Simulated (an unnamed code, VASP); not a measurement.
# AlRu (RuAl strained to the junction's net): VASP beside the unnamed code

One calculation is typed for both programs; each brings its own data sets. How far apart do they land? The cell is generated by rule, not measured, and may not be a known phase. The structure shown is the end of the unnamed-code relaxation below.

Program: the unnamed code. Level of theory: plane waves, with VASP 6.6.1 beside it; PBE. Results are calculated unless marked as measured.

The structure was built from a prototype and need not be the compound's stable phase.

## Step 1: The structure

It takes space group P4/mmm (No. 123, tetragonal). The conventional cell has a = 3.111 Å, b = 3.111 Å, c = 2.917 Å, α = 90.00°, β = 90.00°, γ = 90.00°. Ru has 8 Al at 2.64 Å and 2 Ru at 2.92 Å nearest. Nearest to Al lie 8 Ru at 2.64 Å and 2 Al at 2.92 Å. Farther neighbours are not listed.

## Step 2: unnamed code: relaxation, PBE

The unnamed code runs on its default PAW (the set named soft_2) files.

This run makes the geometry at which the two programs are then compared.

Contents of input.yaml:

```yaml
crystal:
  lattice:
    - [3.111, 0.0, 0.0]
    - [0.0, 3.111, 0.0]
    - [0.0, 0.0, 2.9223]
  atoms:
    - { symbol: Ru, position: [0.0, 0.0, 0.0] }
    - { symbol: Al, position: [0.5, 0.5, 0.5] }
kpoints:
  mp_grid: { grid: [12, 12, 11] }
scf:
  occupations: { method: fermi_dirac, width: 0.1 }
  max_iter: 150
hamiltonian:
  xc: pbe
relax:
  f_tol: 0.01
  max_steps: 40
  cell: { fix: [a, b, angles] }
```

Run with:

```sh
$ dft run input.yaml --threads 4 --pin off --max-ram 12288MiB --backend cpu --events-out ev --progress --plain --runs-dir out
```

Numbers of over 12 decimals in the logs are rounded to 6 here.

The program printed:

```text
Engine: dft, aarch64-unknown-linux-gnu
Pseudopotentials: kind: paw
Pseudopotential: Ru, paw, valence charge 16, recommended cutoff 420 eV (normal), Ru.paw
Pseudopotential: Al, paw, valence charge 3, recommended cutoff 420 eV (normal), Al.paw
Functional definition: PBE
  parameter kappa = 0.804
  parameter beta = 0.066725
  exchange = pbe_x(kappa = kappa, mu = beta*pi^2/3)
  correlation = pbe_c(beta = beta)
Crystal: 2 atoms, lattice volume = 28.283 Å³
Basis set: ecut = 420 eV, 537 PW (Γ), exchange–correlation on 48×48×40 points (8 copies of the dense FFT grid, shifted against one another)
Bands: 14, of which v1, the nominal top of the filled ones, is band 10 counted from 1 (9 counted from 0)
Symmetry: 16 space group operations
Space group: P4/mmm (ITA 123), of the structure as read, at distance tolerance 3.0e-5 Å
k-points: 168 of 1584
Non-local potential: Ru, projectors of the file, l = 0: 3, l = 1: 2, l = 2: 2, l = 3: 1
Non-local potential: Al, projectors of the file, l = 0: 2, l = 1: 2, l = 2: 1
PAW form: soft (Blöchl's): semilocal exchange-correlation on the pseudo side does not see the compensation charge
PAW one-centre angular grid: Ru, 590 points (default); XC on 64 Gauss nodes
PAW one-centre angular grid: Al, 110 points (default); XC on 64 Gauss nodes
Initial density: superposition of atomic densities (neutral atoms: chi_scale 0, normalization atom), corrected by the library's trained network
Initial wavefunctions: pseudopotential atomic-orbital guess
Functional: x = pbe(κ = 0.804, μ = 0.219515), c = pbe(β = 0.066725)
SCF iter   1: F=—  HF=-6417.431458 eV  |F-HF|=—  |Δ(HF+E_count)|=         —  Δρ=3.91e-3  dr2=4.79e-3  ethr=1.77e-3  ⟨swp⟩=5.0  Hψ=12429  notcnv=0
preconditioner: auto → none  [metal: Δε(μ)=0.013 eV  Ē_g=8.417 eV  σ=0.100 eV  W_gap=0.03  n_scr=6 (ndim 8)  ℏωp=23.2 eV  f_vac=0.000  D(μ)=1.57/eV (n_scr^D=18)  sad-step TF]
SCF iter   2: F=—  HF=-6417.430921 eV  |F-HF|=—  |Δ(HF+E_count)|=   5.37e-4  Δρ=2.31e-3  dr2=1.99e-3  ethr=2.52e-5  ⟨swp⟩=2.0  Hψ=3888  notcnv=0
SCF iter   3: F=—  HF=-6417.430581 eV  |F-HF|=—  |Δ(HF+E_count)|=   3.40e-4  Δρ=2.57e-4  dr2=1.64e-5  ethr=1.05e-5  ⟨swp⟩=2.1  Hψ=2976  notcnv=0
SCF iter   4: F=—  HF=-6417.430577 eV  |F-HF|=—  |Δ(HF+E_count)|=   3.65e-6  Δρ=8.23e-5  dr2=5.60e-7  ethr=8.63e-8  ⟨swp⟩=2.0  Hψ=3931  notcnv=0
SCF iter   5: F=—  HF=-6417.430578 eV  |F-HF|=—  |Δ(HF+E_count)|=   4.07e-7  Δρ=2.62e-5  dr2=1.64e-7  ethr=2.95e-9  ⟨swp⟩=2.0  Hψ=3810  notcnv=0
SCF iter   6: F=-6417.430578 eV  HF=-6417.430578 eV  |F-HF|=4.26e-10  |Δ(HF+E_count)|=   4.74e-8  Δρ=3.61e-6  dr2=1.09e-9  ethr=5.26e-10  ⟨swp⟩=4.0  Hψ=7072  notcnv=0
SCF 1 converged in 6 iterations: F = -6417.430578 eV  dr2 = 1.09e-9
  greatest PAW one-centre occupation: 0.998 electrons in one spin orbital (limit 2), on the Ru atom at site 0 (counted from 0), in its partial waves of l = 0
relax step   1: F+E_penalty+E_count = -6417.43057777 eV  Δ(F+E_penalty+E_count) = +0.000e0 eV  max|allowed force component| = 9.121e-31 eV/Å  Δτ_max = 0.0000 Å  P = -7.332 GPa  Ω = 28.283 Å³  fix = [a, b, alpha, beta, gamma]  reactions: a -10.679, b -10.679 GPa  (6 SCF iters, dr2 threshold 1.00e-7 eV, accepted)
[...]
relax step   2: F+E_penalty+E_count = -6417.43069688 eV  Δ(F+E_penalty+E_count) = -1.191e-4 eV  max|allowed force component| = 4.068e-31 eV/Å  Δτ_max = 0.0000 Å  P = -6.799 GPa  Ω = 28.201 Å³  energy of the carried Pulay correction = +3.277e-5 eV  fix = [a, b, alpha, beta, gamma]  reactions: a -10.351, b -10.351 GPa  (6 SCF iters, dr2 threshold 2.00e-7 eV, accepted)
[...]
relax step   3: F+E_penalty+E_count = -6417.43071110 eV  Δ(F+E_penalty+E_count) = -1.422e-5 eV  max|allowed force component| = 8.628e-31 eV/Å  Δτ_max = 0.0000 Å  P = -6.972 GPa  Ω = 28.228 Å³  energy of the carried Pulay correction = +2.219e-5 eV  fix = [a, b, alpha, beta, gamma]  reactions: a -10.457, b -10.457 GPa  (6 SCF iters, dr2 threshold 2.00e-7 eV, accepted)
[...]
relax step   4: F+E_penalty+E_count = -6417.43068843 eV  Δ(F+E_penalty+E_count) = +2.267e-5 eV  max|allowed force component| = 5.547e-31 eV/Å  Δτ_max = 0.0000 Å  P = -6.973 GPa  Ω = 28.228 Å³  fix = [a, b, alpha, beta, gamma]  reactions: a -10.457, b -10.457 GPa  stress off target by 2.98e-3 GPa on what of the cell is left free  SCF on the basis re-selected at this cell (its energy is not comparable with the rows above)  (8 SCF iters)
basis re-selected at this cell: Δ(F+E_penalty+E_count) = +2.267e-5 eV, ΔP = -0.000 GPa vs the last step (what re-selecting the basis moved, of the pressure what is left beyond the Pulay correction that the steps carried, after the strain that the cell walked since its last selection, with what the two solves' SCF thresholds leave and, on support functions, any second-order correction that the steps lacked; it is no m [...]
SCF converged after 8 iterations
Free energy (F): -6417.430688 eV
Harris-Foulkes:  -6417.430688 eV  (|F-HF|=0.00e0)
Internal energy: -6417.378537 eV  (E = F + TS)
E sigma→0 (E₀):  -6417.404613 eV
Entropy (-TS):   -0.052151 eV (-26.076 meV/atom)
Fermi energy:    15.159023 eV
--- Per-component energies (eV) ---
  E_band       = -137.012104
  E_kinetic    = 540.586426
  E_local      = -1851.744842  (includes V_loc(G=0)·N_el)
  E_nonlocal   = 354.354557
  E_hartree    = 657.853635
  E_xc         = -231.135434
  E_vxc        = -269.276791  (∫ρ·V_xc dr)
  E_paw        = -3928.997084  (= ΣΔE_a)
  E_vpaw       = -226.638551  (= ΣTr[D̂ρ^β])
  E_aug_tail   = -0.000174  (compensation charges beyond the density's cutoff)
  E_ewald      = -1958.295622
  E_smearing   = -0.052151  (= −TS)
  E_closure    = -0.000000  (closes the sum)
  Σ components = -6417.430688   (vs F -6417.430688, Δ=0.00e0)
--- Forces (eV/Å), atoms counted from 1 ---
  atom   1  Ru    -0.00000000     0.00000000     0.00000000
  atom   2  Al     0.00000000     0.00000000     0.00000000
  max |Σ_I F_I| component: 4.68e-31 eV/Å
--- Stress (GPa, compression-positive) ---
      -10.457431       0.000000       0.000000
        0.000000     -10.457431       0.000000
        0.000000       0.000000      -0.002981
  P = ⅓ Tr σ = -6.9726 GPa (-69.726 kbar)
--- Relaxed structure (3 steps of the walk, 3 accepted, 1 SCFs on fresh bases) ---
  F+E_penalty+E_count = -6417.43068843 eV   max|allowed force component| = 5.547e-31 eV/Å   (the final SCF, on the basis selected at the relaxed cell)
  cell:  # Å, volume = 28.2275 Å³
    - [3.111, 0.0, 0.0]
    - [0.0, 3.111, 0.0]
    - [0.0, 0.0, 2.916572]
  atoms:
    - { symbol: Ru, position: [0, 0, 0.0] }
    - { symbol: Al, position: [0.5, 0.5, 0.5] }
```

It took 4.2 s on 4 threads of Arm Neoverse V1, shared host; peak memory 0.37 GiB.

The column dr2 measures how far the density is from self-consistency, as an energy; F and HF (Harris–Foulkes) agree once it is small.

## Step 3: VASP: single point, PBE

The same cell, functional, mesh and smearing now go to VASP, with its own data sets.

Lines of VASP's logs that name or quote its potential files are left out.

Contents of INCAR:

```
SYSTEM = AlRu
PREC = Accurate
ENCUT = 500
EDIFF = 1E-06
NELM = 120
ISMEAR = -1
SIGMA = 0.1
LREAL = .FALSE.
ALGO = Normal
GGA = PE
NBANDS = 14
LASPH = .TRUE.
LORBIT = 11
LWAVE = .FALSE.
LCHARG = .FALSE.
ISIF = 2
GGA_COMPAT = .FALSE.
```

Contents of POSCAR:

```
AlRu
1.0
    3.1110000000      0.0000000000      0.0000000000
    0.0000000000      3.1110000000      0.0000000000
    0.0000000000      0.0000000000      2.9165715645
Ru Al
1 1
Direct
    0.0000000000      0.0000000000      0.0000000000
    0.5000000000      0.5000000000      0.5000000000
```

Contents of KPOINTS:

```
Automatic mesh
0
Gamma
12 12 11
0 0 0
```

Potentials, in the order of the species: Ru_pv and Al (PBE family, release 64).

Run with:

```sh
$ mpirun -np 1 vasp_std
```

The program printed:

```text
[banner, memory and clock lines left out]
running    1 mpi-ranks, on    1 nodes
 distrk:  each k-point on    1 cores,    1 groups
 distr:  one band on    1 cores,    1 groups

 POSCAR found type information on POSCAR RuAl
 POSCAR found :  2 types and       2 ions
 LDA part: xc-table for (Slater+PW92), standard interpolation
 POSCAR, INCAR and KPOINTS ok, starting setup
 FFT: planning ... GRIDC
 FFT: planning ... GRID_SOFT
 FFT: planning ... GRID
 WAVECAR not read
 entering main loop
       N       E                     dE             d eps       ncg     rms          rms(c)
DAV:   1     0.112071523980E+03    0.11207E+03   -0.89884E+03  4744   0.109E+03
DAV:   2    -0.129533340246E+02   -0.12502E+03   -0.11972E+03  5130   0.310E+02
DAV:   3    -0.148585590223E+02   -0.19052E+01   -0.18891E+01  6056   0.403E+01
DAV:   4    -0.148746401381E+02   -0.16081E-01   -0.16078E-01  5444   0.377E+00
DAV:   5    -0.148750705689E+02   -0.43043E-03   -0.43041E-03  6694   0.509E-01    0.109E+01
DAV:   6    -0.143229716124E+02    0.55210E+00   -0.27190E+00  4860   0.186E+01    0.230E+00
DAV:   7    -0.142382804612E+02    0.84691E-01   -0.24727E-01  4776   0.580E+00    0.184E+00
DAV:   8    -0.142223485677E+02    0.15932E-01   -0.20873E-02  5718   0.132E+00    0.194E-01
DAV:   9    -0.142221610346E+02    0.18753E-03   -0.57498E-04  6168   0.173E-01    0.122E-01
DAV:  10    -0.142221521593E+02    0.88753E-05   -0.50061E-05  5736   0.779E-02    0.791E-03
DAV:  11    -0.142221504778E+02    0.16815E-05   -0.45300E-06  5958   0.223E-02    0.735E-03
DAV:  12    -0.142221502556E+02    0.22222E-06   -0.16449E-07  4038   0.438E-03
   1 F= -.14222150E+02 E0= -.14196069E+02  d E =-.521630E-01
```

Parts of OUTCAR (step 3):

```text
ion  position               nearest neighbor table
   1  0.000  0.000  0.000-   2 2.64   2 2.64   2 2.64   2 2.64   2 2.64   2 2.64   2 2.64   2 2.64

  LATTYP: Found a simple tetragonal cell.
 ALAT       =     3.1110000000
 C/A-ratio  =     0.9375029137

 Subroutine GETGRP returns: Found 16 space group operations
 (whereof 16 operations were pure point group operations)

The static configuration has the point symmetry D_4h.

 Found    168 irreducible k-points:

   k-points           NKPTS =    168   k-points in BZ     NKDIM =    168   number of bands    NBANDS=     14

   dimension x,y,z NGX =    24 NGY =   24 NGZ =   24
   dimension x,y,z NGXF=    48 NGYF=   48 NGZF=   48

   ENCUT  =  500.0 eV  36.75 Ry    6.06 a.u.   5.67  5.67  5.32*2*pi/ulx,y,z

   NELECT =      17.0000    total number of electrons

 k-points in reciprocal lattice and weights: Automatic mesh
   0.00000000  0.00000000  0.00000000       0.001
   0.08333333  0.00000000  0.00000000       0.003
   0.16666667  0.00000000  0.00000000       0.003
   0.25000000  0.00000000  0.00000000       0.003
   0.33333333  0.00000000  0.00000000       0.003
   0.41666667  0.00000000  0.00000000       0.003
   0.50000000  0.00000000  0.00000000       0.001
   0.08333333  0.08333333  0.00000000       0.003
   0.16666667  0.08333333  0.00000000       0.005
[...]
0.50000000  0.41666667  0.45454545       0.005
   0.50000000  0.50000000  0.45454545       0.001

 average (electrostatic) potential at core
       1 -68.8545       2 -69.4514

 E-fermi :  10.0365

 k-point     1 :       0.0000    0.0000    0.0000
  band No.  band energies     occupation
    ...
      3     -31.7119      2.00000
      4       0.6158      2.00000
      5       6.6845      2.00000
      6       6.6875      2.00000
      7       9.8991      1.59630
      8      10.3066      0.12591
      9      10.3066      0.12591
     10      15.1858      0.00000
     11      15.1858      0.00000
     12      17.1500      0.00000
    ...

 k-point     2 :       0.0833    0.0000    0.0000
  band No.  band energies     occupation
    ...
      3     -31.7112      2.00000
      4       0.7382      2.00000
      5       6.7078      2.00000
      6       6.7265      2.00000
      7       9.7447      1.89746
      8      10.1943      0.34237
      9      10.3188      0.11219
     10      14.6310      0.00000
     11      15.4478      0.00000
     12      17.3657      0.00000
    ...

 k-point     3 :       0.1667    0.0000    0.0000
  band No.  band energies     occupation
    ...
      4       1.0989      2.00000
      5       6.7280      2.00000
      6       6.8368      2.00000
      7       9.3742      1.99735
      8       9.9114      1.55498
      9      10.3526      0.08134
     10      13.5235      0.00000
     11      16.1409      0.00000
     12      17.9590      0.00000
     13      19.6028      0.00000
    ...

  Total       -1.8504466     -1.8504466     -0.0062261      0.0000000     -0.0000000      0.0000000
  in kB     -105.0302685   -105.0302685     -0.3533916      0.0000000     -0.0000000      0.0000000
  external PRESSURE =     -70.1379762 kB  Pullay stress =       0.0000000 kB

  energy-cutoff  :      500.00
  volume of cell :       28.23
      direct lattice vectors                 reciprocal lattice vectors
     3.111000000  0.000000000  0.000000000     0.321440051  0.000000000  0.000000000
     0.000000000  3.111000000  0.000000000     0.000000000  0.321440051  0.000000000
     0.000000000  0.000000000  2.916571564     0.000000000  0.000000000  0.342868323

 POSITION                                       TOTAL-FORCE (eV/Angst)
 -----------------------------------------------------------------------------------
      0.00000      0.00000      0.00000         0.000000      0.000000      0.000000
      1.55550      1.55550      1.45829         0.000000      0.000000      0.000000
 -----------------------------------------------------------------------------------
    total drift:                               -0.000000      0.000000      0.000000

  FREE ENERGIE OF THE ION-ELECTRON SYSTEM (eV)
  ---------------------------------------------------
  free  energy   TOTEN  =       -14.2221502556 eV

  energy  without entropy=      -14.1699872269  energy(sigma->0) =      -14.19606874

 total charge
# of ion       s       p       d       tot
------------------------------------------
    1        0.321   6.220   6.156  12.697
    2        0.385   0.395   0.000   0.780
--------------------------------------------------
tot          0.706   6.615   6.156  13.476

[... 3 further parts left out ...]
```

The run ends at a pressure of -7.01 GPa.

## Step 4: Differences

Known differences besides the potentials themselves: the data sets hold 19 valence electrons in the unnamed code (on its default PAW (the set named soft_2) files) and 17 in VASP; the cutoff is 420 eV in the unnamed code and 500 eV in VASP; the unnamed code's pressure holds a Pulay correction, VASP's none. Total energies have different zeros and are not compared.

The two programs side by side:

```
      quantity  unnamed  VASP  difference
pressure (GPa)   -6.97  -7.01       +0.04
```

## Step 5: What came out

- difference in pressure (single point, PBE): 0.041 GPa

What this shows: The difference in pressure is 0.041 GPa (single point, PBE), within the 1 GPa picked in this series as the mark of a large difference. The data sets hold unlike numbers of valence electrons (19 in the unnamed code and 17 in VASP), so part of the differences may come from the potentials. How closely two codes agree says nothing of how well the functional describes the real material.

[Lines on the potential files, build, host, timing and source positions are cut from VASP's logs without a mark.]

[Logs are printed without paths, hosts, clocks, repeated set-up lines and the standing remarks that a program may print on its own settings, such as how far it seeks lower states.]

[Hosts, paths, dates, database ids (printed as entryN), source tags and the programs' standing remarks are cut or masked in the printed files.]

[VASP runs that did not converge can be left out without a line of their own.]
